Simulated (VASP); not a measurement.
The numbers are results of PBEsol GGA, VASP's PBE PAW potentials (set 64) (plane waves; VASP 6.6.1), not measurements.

A VASP calculation is set up with these files.

**KPOINTS**
```
Automatic mesh
0
Gamma
7 7 7
0 0 0
```

File POSCAR:
```
Mg2Ge
1
    0.0000000000     3.1769308785     3.1769308785
    3.1769308785     0.0000000000     3.1769308785
    3.1769308785     3.1769308785    -0.0000000000
Mg Ge
2 1
Direct
  0.2500000000   0.2500000000   0.2500000000
  0.7500000000   0.7500000000   0.7500000000
  0.0000000000   1.0000000000   0.0000000000
```

INCAR:
```
! general
SYSTEM   = Mg2Ge
PREC     = Accurate
ENCUT    = 400
LREAL    = .FALSE.
LASPH    = .TRUE.

! electronic loop
EDIFF    = 1E-8
NELM     = 100
ALGO     = Normal
LMAXMIX  = 4

! smearing
ISMEAR   = 0
SIGMA    = 0.01

! functional
GGA      = PS

! ions
IBRION   = 8
NSW      = 1

! output
LWAVE    = .FALSE.
LCHARG   = .FALSE.

! other
LEPSILON = .TRUE.
```

POTCAR, in this order: Mg Ge_d (PBE.64 set). Program: vasp_std.

Output of the run:

**OUTCAR**
```
 ion  position               nearest neighbor table
   1  0.250  0.250  0.250-   3 2.75   3 2.75   3 2.75   3 2.75   2 3.18   2 3.18   2 3.18   2 3.18
                             2 3.18   2 3.18
   2  0.750  0.750  0.750-   3 2.75   3 2.75   3 2.75   3 2.75   1 3.18   1 3.18   1 3.18   1 3.18
                             1 3.18   1 3.18
   3  0.000  0.000  0.000-   2 2.75   2 2.75   2 2.75   1 2.75   1 2.75   1 2.75   2 2.75   1 2.75
  LATTYP: Found a face centered cubic cell.
 ALAT       =     6.3538617570
 Subroutine PRICEL returns:
 Original cell was already a primitive cell.
 Subroutine GETGRP returns: Found 48 space group operations
The static configuration has the point symmetry O_h .
The dynamic configuration has the point symmetry O_h .
 Subroutine INISYM returns: Found 48 space group operations
 Subroutine IBZKPT returns following result:
 Found     20 irreducible k-points:

 Following reciprocal coordinates:
            Coordinates               Weight
  0.000000  0.000000  0.000000      1.000000
  0.142857  0.000000  0.000000      8.000000
  0.285714  0.000000  0.000000      8.000000
  0.428571  0.000000  0.000000      8.000000
  0.142857  0.142857  0.000000      6.000000
  0.285714  0.142857  0.000000     24.000000
  0.428571  0.142857  0.000000     24.000000
 -0.428571  0.142857  0.000000     24.000000
 -0.285714  0.142857  0.000000     24.000000
 -0.142857  0.142857  0.000000     12.000000
  0.285714  0.285714  0.000000      6.000000
  0.428571  0.285714  0.000000     24.000000
 -0.428571  0.285714  0.000000     24.000000
 -0.285714  0.285714  0.000000     12.000000
  0.428571  0.428571  0.000000      6.000000
 -0.428571  0.428571  0.000000     12.000000
  0.428571  0.285714  0.142857     24.000000
 -0.428571  0.285714  0.142857     48.000000
 -0.428571  0.428571  0.142857     24.000000
 -0.285714  0.428571  0.142857     24.000000
 Subroutine IBZKPT_HF returns following result:
...
```

### OUTCAR
```


 HEAD OF MICROSCOPIC STATIC DIELECTRIC TENSOR (INDEPENDENT PARTICLE, excluding Hartree and local field effects)
 ------------------------------------------------------
          22.323002    -0.000000    -0.000000
          -0.000000    22.323002     0.000000
           0.000000     0.000000    22.323002
 ------------------------------------------------------

 MACROSCOPIC STATIC DIELECTRIC TENSOR (including local field effects in DFT)
 ------------------------------------------------------
          20.874972     0.000000     0.000000
           0.000000    20.874972    -0.000000
          -0.000000     0.000000    20.874972
 ------------------------------------------------------

 PIEZOELECTRIC TENSOR (including local field effects)  for field in x, y, z        (e  Angst)
          XX          YY          ZZ          XY          YZ          ZX
  --------------------------------------------------------------------------------
  x     0.00000     0.00000     0.00000     0.00000     0.00000     0.00000
  y     0.00000     0.00000     0.00000     0.00000     0.00000     0.00000
  z     0.00000     0.00000     0.00000     0.00000     0.00000     0.00000

 PIEZOELECTRIC TENSOR (including local field effects)  for field in x, y, z        (C/m^2)
          XX          YY          ZZ          XY          YZ          ZX
  --------------------------------------------------------------------------------
  x     0.00000     0.00000     0.00000     0.00000     0.00000     0.00000
  y     0.00000     0.00000     0.00000     0.00000     0.00000     0.00000
  z     0.00000     0.00000     0.00000     0.00000     0.00000     0.00000

 BORN EFFECTIVE CHARGES (including local field effects) (in |e|, cummulative output)
 ---------------------------------------------------------------------------------
 ion    1
    1     1.89328     0.00000    -0.00000
    2     0.00000     1.89328     0.00000
    3     0.00000     0.00000     1.89328
 ion    2
    1     1.89328     0.00000    -0.00000
    2    -0.00000     1.89328    -0.00000
    3     0.00000    -0.00000     1.89328
 ion    3
    1    -3.78656    -0.00000    -0.00000
    2    -0.00000    -3.78656     0.00000
    3     0.00000    -0.00000    -3.78656

   1 f  =    7.712686 THz    48.460237 2PiTHz  257.267520 cm-1    31.897093 meV

   2 f  =    7.712686 THz    48.460237 2PiTHz  257.267520 cm-1    31.897093 meV

   3 f  =    7.712686 THz    48.460237 2PiTHz  257.267520 cm-1    31.897093 meV

   4 f  =    6.535453 THz    41.063462 2PiTHz  217.999246 cm-1    27.028450 meV

   5 f  =    6.535453 THz    41.063462 2PiTHz  217.999246 cm-1    27.028450 meV

   6 f  =    6.535453 THz    41.063462 2PiTHz  217.999246 cm-1    27.028450 meV

   7 f/i=    0.021582 THz     0.135601 2PiTHz    0.719882 cm-1     0.089254 meV

   8 f/i=    0.021582 THz     0.135601 2PiTHz    0.719882 cm-1     0.089254 meV

   9 f/i=    0.021582 THz     0.135601 2PiTHz    0.719882 cm-1     0.089254 meV

 MACROSCOPIC STATIC DIELECTRIC TENSOR IONIC CONTRIBUTION
 ------------------------------------------------------
           7.922243     0.000000    -0.000000
           0.000000     7.922243    -0.000000
          -0.000000    -0.000000     7.922243
 ------------------------------------------------------

 ELASTIC MODULI CONTR FROM IONIC RELAXATION (kBar)
 Direction    XX          YY          ZZ          XY          YZ          ZX
 --------------------------------------------------------------------------------
 XX          -0.0000      0.0000      0.0000     -0.0000      0.0000     -0.0000
 YY           0.0000     -0.0000     -0.0000     -0.0000     -0.0000     -0.0000
 ZZ           0.0000     -0.0000     -0.0000     -0.0000     -0.0000     -0.0000
 XY          -0.0000     -0.0000     -0.0000    -15.5542      0.0000     -0.0000
 YZ           0.0000     -0.0000     -0.0000      0.0000    -15.5542     -0.0000
 ZX          -0.0000     -0.0000     -0.0000     -0.0000     -0.0000    -15.5542
 --------------------------------------------------------------------------------

 PIEZOELECTRIC TENSOR IONIC CONTR  for field in x, y, z        (C/m^2)
          XX          YY          ZZ          XY          YZ          ZX
  --------------------------------------------------------------------------------
  x     0.00000    -0.00000    -0.00000     0.00000    -0.00000    -0.00000
  y    -0.00000    -0.00000    -0.00000    -0.00000     0.00000    -0.00000
  z     0.00000    -0.00000    -0.00000     0.00000    -0.00000    -0.00000
```
(Selected blocks of OUTCAR.)

**OUTCAR**
```
 val. band max:        3.5279256203   @ k =   0.0000   0.0000   0.0000

 cond. band min:       3.7392773655   @ k =   0.4286   0.4286   0.0000


 Fermi energy:         3.6505421825

 k-point     1 :       0.0000    0.0000    0.0000
  band No.  band energies     occupation
      1     -20.0932      2.00000
      2     -20.0932      2.00000
      3     -20.0932      2.00000
      4     -20.0740      2.00000
      5     -20.0740      2.00000
      6      -6.2871      2.00000
      7       3.5279      2.00000
      8       3.5279      2.00000
      9       3.5279      2.00000
     10       4.5912      0.00000
     11       6.3786      0.00000
     12       6.3786      0.00000
     13       6.3786      0.00000

 k-point     2 :       0.1429    0.0000    0.0000
  band No.  band energies     occupation
      1     -20.0929      2.00000
      2     -20.0928      2.00000
      3     -20.0928      2.00000
      4     -20.0739      2.00000
      5     -20.0739      2.00000
      6      -6.1162      2.00000
      7       1.9242      2.00000
      8       3.3301      2.00000
      9       3.3301      2.00000
     10       5.2060      0.00000
     11       6.7177      0.00000
     12       6.7177      0.00000
     13       7.0519      0.00000

 k-point     3 :       0.2857    0.0000    0.0000
  band No.  band energies     occupation
      1     -20.0929      2.00000
      2     -20.0922      2.00000
      3     -20.0922      2.00000
      4     -20.0737      2.00000
      5     -20.0737      2.00000
      6      -5.6513      2.00000
      7       0.0708      2.00000
      8       3.0076      2.00000
      9       3.0076      2.00000
     10       4.8781      0.00000
     11       6.7155      0.00000
     12       6.7155      0.00000
     13       8.5844      0.00000

 k-point     4 :       0.4286    0.0000    0.0000
  band No.  band energies     occupation
      1     -20.0928      2.00000
      2     -20.0919      2.00000
      3     -20.0919      2.00000
...
```

The dielectric response may not be converged in the k-mesh; for small gaps it tends to come out too large.

The compound is Mg2Ge in the antifluorite structure. It was relaxed first.
